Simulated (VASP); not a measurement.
Computed with LDA (Ceperley-Alder, Perdew-Zunger), VASP's LDA PAW potentials (set 64) (plane waves; VASP).

VASP ran on this input.

### KPOINTS
```
Automatic mesh
0
Gamma
6 9 9
0 0 0
```

KPOINTS_OPT:
```
k-points along high-symmetry lines
15
Line-mode
Reciprocal
  0.000000   0.000000   0.000000 ! GAMMA
  0.500000   0.500000   0.000000 ! S

  0.000000   0.000000   0.000000 ! GAMMA
  0.000000   0.000000   0.500000 ! Z

  0.000000   0.000000   0.000000 ! GAMMA
  0.500000   0.000000   0.000000 ! X

  0.000000   0.000000   0.000000 ! GAMMA
  0.000000   0.500000   0.000000 ! Y

  0.000000   0.000000   0.000000 ! GAMMA
  0.500000   0.000000   0.500000 ! U

  0.000000   0.000000   0.000000 ! GAMMA
  0.000000   0.500000   0.500000 ! T

  0.500000   0.500000   0.000000 ! S
  0.500000   0.500000   0.500000 ! R

  0.000000   0.000000   0.500000 ! Z
  0.500000   0.500000   0.500000 ! R
```

**POSCAR**
```
C
3.464780
  0.9999999579   0.0000000000   0.0000000000
  0.0000000000   0.7072417664   0.0000000000
  0.0000000000   0.0000000000   0.7235762278
C
4
Cart
  0.0005123545   0.0000000000   0.0000000000
  0.2494876350   0.0000000000   0.3617881139
  0.5005123334   0.3536208832   0.3617881139
  0.7494876139   0.3536208832   0.0000000000
```

INCAR:
```
ENCUT=520
SIGMA=0.05
PREC=Accurate
LCHARG=.False.
ALGO=Normal   # blocked Davidson
ISMEAR=0
EDIFF=1E-6   # SCF stop (eV)
LORBIT=11   # lm-projected
SYSTEM=C
NELM=100
LREAL=.False.
LASPH=.True.   # aspherical one-centre terms
LWAVE=.True.
ISIF=2   # forces and stress, cell fixed
```

POTCAR, in this order: C (LDA.64 set). Program: vasp_std.

What VASP printed:

**OSZICAR**
```
       N       E                     dE             d eps       ncg     rms          rms(c)
DAV:   1     0.277560594906E+02    0.27756E+02   -0.89715E+03  2400   0.133E+03
DAV:   2    -0.400163324900E+02   -0.67772E+02   -0.61961E+02  3424   0.218E+02
DAV:   3    -0.422953182392E+02   -0.22790E+01   -0.22652E+01  3096   0.381E+01
DAV:   4    -0.423162707526E+02   -0.20953E-01   -0.20887E-01  2960   0.405E+00
DAV:   5    -0.423166372962E+02   -0.36654E-03   -0.36645E-03  3060   0.470E-01    0.875E+00
DAV:   6    -0.409037964557E+02    0.14128E+01   -0.98319E-01  2596   0.794E+00    0.510E+00
DAV:   7    -0.404151194655E+02    0.48868E+00   -0.11027E+00  2764   0.852E+00    0.116E+00
DAV:   8    -0.404147171420E+02    0.40232E-03   -0.20409E-02  2924   0.124E+00    0.493E-02
DAV:   9    -0.404147012481E+02    0.15894E-04   -0.24748E-04  2884   0.139E-01    0.250E-02
DAV:  10    -0.404147056176E+02   -0.43695E-05   -0.65985E-06  2968   0.234E-02    0.343E-03
DAV:  11    -0.404147053092E+02    0.30838E-06   -0.79275E-07  2036   0.770E-03
   1 F= -.40414705E+02 E0= -.40414705E+02  d E =-.119019E-14
       N       E                     dE             ncg
       N       E                     dE             ncg
```

**OUTCAR**
```
------------------------ aborting loop because EDIFF is reached ----------------------------------------
  FORCE on cell =-STRESS in cart. coord.  units (eV):
  Direction    XX          YY          ZZ          XY          YZ          ZX
  --------------------------------------------------------------------------------------
  Total        3.5026852      3.9555096      0.1166049      0.0000000      0.0000000      0.0000000
  in kB      263.6528836    297.7377223      8.7770430      0.0000000      0.0000000      0.0000000
  external PRESSURE =     190.0558830 kB  Pullay stress =       0.0000000 kB
  volume of cell :       21.29
      direct lattice vectors                 reciprocal lattice vectors
     3.464779854  0.000000000  0.000000000     0.288618626  0.000000000  0.000000000
     0.000000000  2.450437127  0.000000000     0.000000000  0.408090454  0.000000000
     0.000000000  0.000000000  2.507032442     0.000000000  0.000000000  0.398877965
 POSITION                                       TOTAL-FORCE (eV/Angst)
 -----------------------------------------------------------------------------------
      0.00178      0.00000      0.00000         0.002163     -0.000000     -0.000000
      0.86442      0.00000      1.25352        -0.002163      0.000000      0.000000
      1.73417      1.22522      1.25352         0.002163     -0.000000     -0.000000
      2.59681      1.22522      0.00000        -0.002163      0.000000      0.000000
 -----------------------------------------------------------------------------------
    total drift:                               -0.000000     -0.000000     -0.000000
  FREE ENERGIE OF THE ION-ELECTRON SYSTEM (eV)
  ---------------------------------------------------
  free  energy   TOTEN  =       -40.4147053092 eV

  energy  without entropy=      -40.4147053092  energy(sigma->0) =      -40.41470531

 total charge

# of ion       s       p       d       tot
------------------------------------------
    1        0.830   1.822   0.000   2.652
    2        0.830   1.822   0.000   2.652
    3        0.830   1.822   0.000   2.652
    4        0.830   1.822   0.000   2.652
--------------------------------------------------
tot          3.322   7.286   0.000  10.608
```
(Selected blocks of OUTCAR.)

The compound is C in the diamond structure. This cell is a film held at an in-plane strain of -2 % and -2 %.
